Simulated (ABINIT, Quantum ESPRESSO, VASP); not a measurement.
# Code comparison for MgH2 (P1, 6 atoms in the cell)

Self-consistent single point, at a second geometry (atoms moved at random). First geometry:

```yaml
crystal:
  lattice:
    - [4.52000, 0.00000, 0.00000]
    - [0.00000, 4.52000, 0.00000]
    - [0.00000, 0.00000, 3.02000]
  atoms:
    - { symbol: Mg, position: [0.00000, 0.00000, 0.00000] }
    - { symbol: Mg, position: [0.50000, 0.50000, 0.50000] }
    - { symbol: H, position: [0.30400, 0.30400, 0.00000] }
    - { symbol: H, position: [0.80400, 0.19600, 0.50000] }
    - { symbol: H, position: [0.19600, 0.80400, 0.50000] }
    - { symbol: H, position: [0.69600, 0.69600, 0.00000] }
```

Second geometry:
```yaml
crystal:
  lattice:
    - [4.52000, 0.00000, 0.00000]
    - [0.00000, 4.52000, 0.00000]
    - [0.00000, 0.00000, 3.02000]
  atoms:
    - { symbol: Mg, position: [0.99144, 0.97813, 0.00052] }
    - { symbol: Mg, position: [0.50929, 0.49273, 0.50867] }
    - { symbol: H, position: [0.31766, 0.30410, 0.01089] }
    - { symbol: H, position: [0.79493, 0.21045, 0.49751] }
    - { symbol: H, position: [0.20009, 0.80584, 0.49365] }
    - { symbol: H, position: [0.68660, 0.70875, 0.98875] }
```

Shared settings, as Quantum ESPRESSO writes them: occupations = smearing; smearing = fermi-dirac; degauss = 0.000734986 Ry; K_POINTS = automatic 5 5 7 0 0 0. Potentials and cutoffs stand in the table.

```tsv
code	model	ΔF from the first geometry (meV/atom)	pressure (GPa)	largest force (eV/Å)	gap on the mesh (eV)	cutoff
VASP	PBE, VASP's PBE PAW potentials (set 64)	16.1	-1.38	0.748	3.779	300 eV
ABINIT	PBE, norm-conserving pseudopotentials (PseudoDojo nc-sr-05 PBE standard)	15.9	0.31	0.735	3.795	42 Ha
Quantum ESPRESSO	PBE, GBRV 1.5 ultrasoft (PBE) pseudopotentials	15.8	0.25	0.735	3.799	40 Ry
```

Size of the force on each atom (eV/Å): Sizes of forces hide their directions.

```csv
code,Mg1,Mg2,H3,H4,H5,H6
VASP,0.729,0.497,0.317,0.748,0.116,0.243
ABINIT,0.720,0.492,0.307,0.735,0.117,0.237
Quantum ESPRESSO,0.717,0.490,0.305,0.735,0.116,0.237
```

Gaps are read on the mesh.

The spread over the programs that give each value: ΔF from the first geometry within 0.3 meV/atom; pressure within 1.69 GPa; largest force within 0.013 eV/Å; gap on the mesh within 0.020 eV.

In the pressure, VASP (by 1.63) lies more than 1 GPa from the median of the plane-wave programs.

VASP's run is marked for a possible Pulay error in its stress at this cutoff; no cutoff test was made.

The starting cell has typed, rounded lattice constants, without a prior relaxation at this level. For this run, on top of that: atoms moved at random.

Left out of this page: unnamed code, GPAW, FLEUR and SIESTA (not drawn, or without a comparable value); CP2K (unsound by tests on forces, stress, charge or solver warnings).
